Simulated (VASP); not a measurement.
OSZICAR of a VASP run on Ga32As31S:

**OSZICAR**
```
       N       E                     dE             d eps       ncg     rms          rms(c)
DAV:   1    -0.302711946946E+03   -0.30271E+03   -0.21526E+01   330   0.123E+01    0.133E+01
DAV:   2    -0.302829401707E+03   -0.11745E+00   -0.52403E-01   363   0.115E+00    0.886E+00
DAV:   3    -0.302777639201E+03    0.51763E-01   -0.28964E-02   372   0.299E-01    0.520E+00
DAV:   4    -0.302758319254E+03    0.19320E-01   -0.13264E-02   372   0.189E-01    0.294E+00
DAV:   5    -0.302752271022E+03    0.60482E-02   -0.42015E-03   372   0.103E-01    0.165E+00
DAV:   6    -0.302750207007E+03    0.20640E-02   -0.92456E-04   354   0.541E-02    0.920E-01
DAV:   7    -0.302749492786E+03    0.71422E-03   -0.28157E-04   360   0.324E-02    0.506E-01
DAV:   8    -0.302749266259E+03    0.22653E-03   -0.10555E-04   351   0.203E-02    0.275E-01
DAV:   9    -0.302749202532E+03    0.63727E-04   -0.33812E-05   288   0.118E-02    0.149E-01
DAV:  10    -0.302749188646E+03    0.13886E-04   -0.11890E-05   171   0.741E-03    0.812E-02
DAV:  11    -0.302749188565E+03    0.81343E-07   -0.48998E-06   171   0.455E-03
   1 F= -.30274919E+03 E0= -.30274919E+03  d E =-.520378E-05
```

Q: Which electronic solver shows in the log?

A: It is blocked Davidson (ALGO = Normal, or the opening steps of other solvers). The INCAR had ALGO = Normal.

Q: Can the final energy be trusted as converged?

A: Self-consistency was reached. It stopped with EDIFF = 1E-5, NELM = 50 (HSE06 screened hybrid, plane waves, VASP's PBE PAW potentials (set 64)). The cell is charged, with a uniform compensating background. The supercell is sampled at Γ alone, which is coarse: total energies, pressure and levels can be off, energies of defects by several tenths of an eV.

The cell is a supercell with a defect, built from GaAs (zinc blende): S_As, charge -3. Sulfur on an arsenic site is a donor, so the added electrons fill levels of the conduction band here, and this is not a bound charge state of the defect. The cell's shape comes from a PBE relaxation. The run is not spin-polarised, so no state with unpaired spins was tried.
